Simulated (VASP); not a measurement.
Method: HSE06 screened hybrid, VASP's PBE PAW potentials (set 64) (plane waves; VASP 6.6.1).

Input for VASP

**INCAR**
```
SYSTEM = GeS
PREC = Accurate
ENCUT = 300
EDIFF = 1E-6
NELM = 100
ALGO = Normal
LREAL = .FALSE.
LASPH = .TRUE.
ISMEAR = 0
SIGMA = 0.02
GGA = PE
HFSCREEN = 0.2
AEXX = 0.25
LHFCALC = .TRUE.
PRECFOCK = Fast
ISYM = 3
LMAXMIX = 4
LWAVE = .FALSE.
LCHARG = .FALSE.
ISIF = 2
```

File KPOINTS:
```
Automatic mesh
0
Gamma
2 4 3
0 0 0
```

**POSCAR**
```
GeS
1.0
 10.7807500000   0.0000000000   0.0000000000
  0.0000000000   3.6031400000   0.0000000000
  0.0000000000   0.0000000000   4.5231300000
Ge S
4 4
direct
  0.8662590000   0.2466260000   0.3370700000
  0.1257480000   0.7645900000   0.6304700000
  0.6255490000   0.7736980000   0.8720750000
  0.3847680000   0.2233890000   0.1206240000
  0.6589810000   0.2601300000   0.5090140000
  0.3496910000   0.7433080000   0.5136610000
  0.8272790000   0.7336540000   0.0181150000
  0.1617240000   0.2546040000   0.9989720000
```

POTCAR, in this order: Ge_d S (PBE.64 set). Program: vasp_std.

Question: What does the run give for the energy per atom (σ→0), band gap (on the k-mesh)?

Answer: 
* **energy per atom (σ→0)**: -5.463 eV/atom
* **band gap (on the k-mesh)**: 1.66 eV

File OSZICAR:
```
...
DAV:  13    -0.437068229623E+02    0.23131E-04   -0.26775E-04  1832   0.897E-02    0.197E-01
DAV:  14    -0.437068228827E+02    0.79559E-07   -0.37420E-05  1696   0.550E-02    0.110E-01
DAV:  15    -0.437068258834E+02   -0.30007E-05   -0.16234E-05  1552   0.294E-02    0.606E-02
DAV:  16    -0.437068298137E+02   -0.39303E-05   -0.73352E-06  1504   0.165E-02    0.338E-02
DAV:  17    -0.437068323292E+02   -0.25155E-05   -0.25551E-06  1176   0.967E-03    0.199E-02
DAV:  18    -0.437068337613E+02   -0.14320E-05   -0.11625E-06   952   0.663E-03    0.117E-02
DAV:  19    -0.437068345340E+02   -0.77277E-06   -0.62043E-07   912   0.496E-03
   1 F= -.43706835E+02 E0= -.43706835E+02  d E =-.787889E-28
```

The structure comes from a computed database's GeS entry. The cell was not relaxed at this level, atoms are displaced from their ideal sites. The k-mesh is coarse (spacing up to 0.46 per Å, 2π included), so the numbers may not be converged in it.
